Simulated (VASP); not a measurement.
Data:

```
Li
1.0
   -1.50679     1.50679     1.50679
    1.50679    -1.50679     1.50679
    1.50679     1.50679    -1.50679
Li
1
Direct
  0.00000   0.00000   0.00000
```

Level of theory: PBEsol GGA, VASP's PBE PAW potentials (set 64) (plane waves; VASP). Run with 620 eV cut-off, 17×17×17 Γ-centred mesh, first-order Methfessel-Paxton smearing of 0.10 eV, potentials Li_sv.

Energy and stress use the plane-wave basis of the starting cell.

Problem. The ions, cell shape and volume at an external pressure of 20.0 GPa are relaxed. What does this cell relax into?

Solution. 
```
Li
1.0
   -1.41810     1.41810     1.41810
    1.41810    -1.41810     1.41810
    1.41810     1.41810    -1.41810
Li
1
Cartesian
 -1.41810   1.41810   1.41810
```
Space group Im-3m (229), at a tolerance of 0.03 Å.

Problem. How do energy and volume change from the first to the last step?

Solution. The energy (σ→0) changes by +205.5 meV/atom and the volume by -16.6 %, in 4 ionic steps.

```tsv
step	E(σ→0) (eV)	max force (eV/Å)	pressure (GPa)	volume (Å³)
1	-1.8046	0.000	10.05	13.68
2	-1.6740	0.000	16.37	12.07
3	-1.6080	0.000	19.58	11.48
4	-1.5991	0.000	20.01	11.41
```

The compound is Li in the bcc structure. This run relaxes it under an external pressure of 20 GPa. Symmetry was kept, so distortions that lower it aren't found.
